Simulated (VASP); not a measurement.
# MgAl2C2: phonons from a supercell, part 2 of 5

How does the lattice of MgAl2C2 vibrate? The start is a cell from a database of measured crystal structures.

VASP 6.6.1; PBEsol; plane waves and PAW (Al, Mg, C).

So far. Step 2 (Relax the host): The run ended after 8 ionic steps, 0.490 eV below its first step, once forces and stress met EDIFFG = -0.02. The relaxed cell has a = 3.376, c = 5.772 Å (conventional setting).

### Step 3. Tight relaxation

Force constants are second derivatives, so residual forces and stress must first be far smaller than in an ordinary relaxation. Mesh and cutoff differ from the relaxation before, which can move the cell too.

The input, INCAR:

```
SYSTEM = MgAl2C2
PREC = Accurate
ENCUT = 480
EDIFF = 1E-08
NELM = 120
ISMEAR = 0
SIGMA = 0.05
LREAL = .FALSE.
ALGO = Fast
GGA = PS
NBANDS = 14
LORBIT = 11
LWAVE = .FALSE.
LCHARG = .FALSE.
KPAR = 4
IBRION = 1
NSW = 30
ISIF = 3
EDIFFG = -0.002
POTIM = 0.4
```

The input, POSCAR:

```
MgAl2C2
1.0
    3.3759512880      0.0000000000      0.0000000000
   -1.6879756440      2.9236595774      0.0000000000
    0.0000000000      0.0000000000      5.7717628955
Al Mg C
2 1 2
Direct
    0.6666666667      0.3333333333      0.6499798526
    0.3333333333      0.6666666667      0.3500201474
    0.0000000000      0.0000000000      0.0000000000
    0.6666666667      0.3333333333      0.2693240608
    0.3333333333      0.6666666667      0.7306759392
```

The input, KPOINTS:

```
Automatic mesh
0
Gamma
9 9 5
0 0 0
```

Potentials, in the order of the species: Al, Mg and C (PBE family, release 64).

The run is started by

```
> mpirun -np 4 vasp_std
```

Output:

```text
[banner, memory and clock lines left out]
running    4 mpi-ranks, on    1 nodes
 distrk:  each k-point on    1 cores,    4 groups
 distr:  one band on    1 cores,    1 groups

 POSCAR found type information on POSCAR AlMgC
 POSCAR found :  3 types and       5 ions
 [... a notice as in an earlier step ...]

 LDA part: xc-table for (Slater+PW92), standard interpolation
 POSCAR, INCAR and KPOINTS ok, starting setup
 FFT: planning ... GRIDC
 FFT: planning ... GRID_SOFT
 FFT: planning ... GRID
 WAVECAR not read
 entering main loop
       N       E                     dE             d eps       ncg     rms          rms(c)
DAV:   1     0.255183565032E+02    0.25518E+02   -0.64944E+03  1440   0.909E+02
DAV:   2    -0.302447855880E+02   -0.55763E+02   -0.50191E+02  2008   0.150E+02
DAV:   3    -0.336660670700E+02   -0.34213E+01   -0.33946E+01  1868   0.362E+01
DAV:   4    -0.337093192169E+02   -0.43252E-01   -0.43239E-01  1604   0.475E+00
DAV:   5    -0.337099660124E+02   -0.64680E-03   -0.64664E-03  1874   0.597E-01    0.980E+00
RMM:   6    -0.296909629933E+02    0.40190E+01   -0.93049E+00  1400   0.145E+01    0.323E+00
RMM:   7    -0.296609633324E+02    0.30000E-01   -0.15779E+00  1400   0.724E+00    0.218E+00
RMM:   8    -0.296242308982E+02    0.36732E-01   -0.18091E-01  1400   0.289E+00    0.513E-01
RMM:   9    -0.296121551398E+02    0.12076E-01   -0.25958E-02  1400   0.938E-01    0.186E-01
RMM:  10    -0.296134026368E+02   -0.12475E-02   -0.14439E-02  1400   0.647E-01    0.168E-01
RMM:  11    -0.296125526233E+02    0.85001E-03   -0.44855E-03  1400   0.374E-01    0.599E-02
RMM:  12    -0.296125405617E+02    0.12062E-04   -0.34232E-04  1400   0.140E-01    0.329E-02
RMM:  13    -0.296125053117E+02    0.35250E-04   -0.92892E-05  1408   0.550E-02    0.124E-02
RMM:  14    -0.296125069939E+02   -0.16822E-05   -0.18661E-05  1458   0.263E-02    0.199E-02
RMM:  15    -0.296125063352E+02    0.65870E-06   -0.10679E-05  1400   0.178E-02    0.946E-03
RMM:  16    -0.296125064156E+02   -0.80403E-07   -0.14016E-06  1407   0.864E-03    0.955E-03
RMM:  17    -0.296125063930E+02    0.22667E-07   -0.39838E-07  1497   0.391E-03    0.901E-03
RMM:  18    -0.296125063107E+02    0.82243E-07   -0.58143E-08  1316   0.159E-03    0.767E-03
RMM:  19    -0.296125061852E+02    0.12546E-06   -0.22058E-07  1400   0.245E-03    0.271E-03
RMM:  20    -0.296125061706E+02    0.14632E-07   -0.49143E-08  1290   0.141E-03    0.160E-03
RMM:  21    -0.296125061565E+02    0.14160E-07   -0.42847E-09   997   0.447E-04    0.664E-04
RMM:  22    -0.296125061486E+02    0.78643E-08   -0.21438E-09   974   0.263E-04
   1 F= -.29612506E+02 E0= -.29612506E+02  d E =-.296125E+02
 BRION: g(F)=  0.755E-05 g(S)=  0.853E-05
 bond charge predicted
       N       E                     dE             d eps       ncg     rms          rms(c)
DAV:   1    -0.296125228213E+02   -0.16665E-04   -0.61407E-04  1742   0.186E-01    0.109E-02
RMM:   2    -0.296125181050E+02    0.47163E-05   -0.14502E-05  1400   0.245E-02    0.428E-03
RMM:   3    -0.296125179249E+02    0.18009E-06   -0.38412E-06  1400   0.116E-02    0.123E-03
RMM:   4    -0.296125179501E+02   -0.25227E-07   -0.26648E-07  1401   0.414E-03    0.680E-04
RMM:   5    -0.296125179810E+02   -0.30854E-07   -0.79269E-08  1399   0.188E-03    0.420E-04
RMM:   6    -0.296125179811E+02   -0.13529E-09   -0.19258E-08  1070   0.906E-04
   2 F= -.29612518E+02 E0= -.29612518E+02  d E =-.118325E-04
[...]
3 F= -.29612523E+02 E0= -.29612523E+02  d E =-.475142E-05
 BRION: g(F)=  0.109E-05 g(S)=  0.612E-06 retain N=  2 mean eig= 1.03
 eig:   1.033  1.033
 bond charge predicted
       N       E                     dE             d eps       ncg     rms          rms(c)
DAV:   1    -0.296125266857E+02   -0.39565E-05   -0.47579E-04  1496   0.164E-01    0.576E-03
RMM:   2    -0.296125250223E+02    0.16634E-05   -0.76821E-06  1400   0.190E-02    0.225E-03
RMM:   3    -0.296125249222E+02    0.10012E-06   -0.13907E-06  1400   0.742E-03    0.815E-04
RMM:   4    -0.296125249460E+02   -0.23852E-07   -0.11316E-07  1401   0.268E-03    0.448E-04
RMM:   5    -0.296125249597E+02   -0.13685E-07   -0.31548E-08  1199   0.123E-03    0.219E-04
RMM:   6    -0.296125249593E+02    0.41746E-09   -0.68249E-09   992   0.564E-04
   4 F= -.29612525E+02 E0= -.29612525E+02  d E =-.222673E-05
 BRION: g(F)=  0.399E-07 g(S)=  0.138E-08 retain N=  2 mean eig= 1.53
 eig:   1.531  1.531
 reached required accuracy - stopping structural energy minimisation
```

Run time: 26 s. Hardware: 4 MPI ranks of AMD EPYC 7R43, shared host; peak memory 0.62 GiB; 98 s of CPU time.

From OUTCAR (step 3):

```text
  LATTYP: Found a hexagonal cell.
 ALAT       =     3.3759512880
 C/A-ratio  =     1.7096700761

The static configuration has the point symmetry D_3d.

 Found     50 irreducible k-points:

   k-points           NKPTS =     50   k-points in BZ     NKDIM =     50   number of bands    NBANDS=     14

   dimension x,y,z NGX =    24 NGY =   24 NGZ =   42
   dimension x,y,z NGXF=    48 NGYF=   48 NGZF=   84

   ENCUT  =  480.0 eV  35.28 Ry    5.94 a.u.   6.03  6.03 10.31*2*pi/ulx,y,z

   NELECT =      16.0000    total number of electrons

 E-fermi :   6.9741

 k-point     1 :       0.0000    0.0000    0.0000
  band No.  band energies     occupation
    ...
      4       5.6238      2.00000
      5       5.6238      2.00000
      6       6.5045      2.00000
      7       6.5192      2.00000
      8       6.5192      2.00000
      9      10.0859      0.00000
     10      11.2341      0.00000
     11      13.3336      0.00000
     12      13.3336      0.00000
     13      13.5356      0.00000
    ...

 k-point     2 :       0.1111    0.0000    0.0000
  band No.  band energies     occupation
    ...
      4       4.6147      2.00000
      5       5.3639      2.00000
      6       5.7729      2.00000
      7       6.4431      2.00000
      8       6.7142      2.00000
      9      10.5662      0.00000
     10      11.4972      0.00000
     11      12.4431      0.00000
     12      13.8075      0.00000
     13      14.1753      0.00000
    ...

  Total       -0.0002993     -0.0002993     -0.0000091      0.0000000     -0.0000000      0.0000000
  in kB       -0.0084234     -0.0084234     -0.0002574      0.0000000     -0.0000000      0.0000000
  external PRESSURE =      -0.0057014 kB  Pullay stress =       0.0000000 kB

  energy-cutoff  :      480.00
  volume of cell :       56.94
      direct lattice vectors                 reciprocal lattice vectors
     3.375699142 -0.000000000 -0.000000000     0.296234930  0.171031317  0.000000000
    -1.687849571  2.923441213 -0.000000000     0.000000000  0.342062633  0.000000000
     0.000000000 -0.000000000  5.769398140     0.000000000  0.000000000  0.173328305

 POSITION                                       TOTAL-FORCE (eV/Angst)
 -----------------------------------------------------------------------------------
      1.68785      0.97448      3.75052         0.000000     -0.000000      0.000349
     -0.00000      1.94896      2.01888        -0.000000      0.000000     -0.000349
     -0.00000     -0.00000      0.00000        -0.000000     -0.000000      0.000000
      1.68785      0.97448      1.55288        -0.000000      0.000000     -0.000629
     -0.00000      1.94896      4.21652         0.000000     -0.000000      0.000629
 -----------------------------------------------------------------------------------
    total drift:                                0.000000     -0.000000     -0.000000

  FREE ENERGIE OF THE ION-ELECTRON SYSTEM (eV)
  ---------------------------------------------------
  free  energy   TOTEN  =       -29.6125249593 eV

  energy  without entropy=      -29.6125249593  energy(sigma->0) =      -29.61252496

 total charge
# of ion       s       p       d       tot
------------------------------------------
    1        0.385   0.456   0.000   0.841
    2        0.385   0.456   0.000   0.841
    3        0.148   0.151   0.048   0.347
    4        0.832   1.569   0.000   2.401
    5        0.832   1.569   0.000   2.401
--------------------------------------------------
tot          2.583   4.200   0.048   6.831

[... 2 parts as in an earlier step ...]

[... 7 further parts left out ...]
```

CONTCAR:

```
MgAl2C2
   1.00000000000000
     3.3756991422833655   -0.0000000000000000   -0.0000000000000000
    -1.6878495711416828    2.9234412128039269   -0.0000000000000000
     0.0000000000000000   -0.0000000000000000    5.7693981402426573
  Al              Mg              C
     2     1     2
Direct
     0.6666666667000030    0.3333333332999970    0.6500705270314123
     0.3333333332999970    0.6666666667000030    0.3499294729685877
    -0.0000000000000000   -0.0000000000000000    0.0000000000000000
     0.6666666667000030    0.3333333332999970    0.2691581609303453
     0.3333333332999970    0.6666666667000030    0.7308418390696547
```

Little changed from the start: no atom moved by 0.005 Å and no cell edge by 0.1 %.

Numbers from this step:

```
electronic cycles              : 39
free energy (TOTEN)            : -29.61 eV
Fermi energy                   : 6.974 eV
pressure                       : -5.70e-4 GPa
gap on the k-mesh              : 1.762 eV
least direct gap on the k-mesh : 2.953 eV
```

The run ended after 4 ionic steps, 0.000 eV below its first step, once forces and stress met EDIFFG = -0.002.

[end of part 2 of 5]

[Lines on the potential files, build, host, timing and source positions are cut from VASP's logs without a mark.]

[Logs are printed without paths, hosts, clocks, repeated set-up lines and the standing remarks that a program may print on its own settings, such as how far it seeks lower states.]

[Hosts, paths, dates, database ids (printed as entryN), source tags and the programs' standing remarks are cut or masked in the printed files.]

[Runs that stopped without an error message from VASP are left out.]
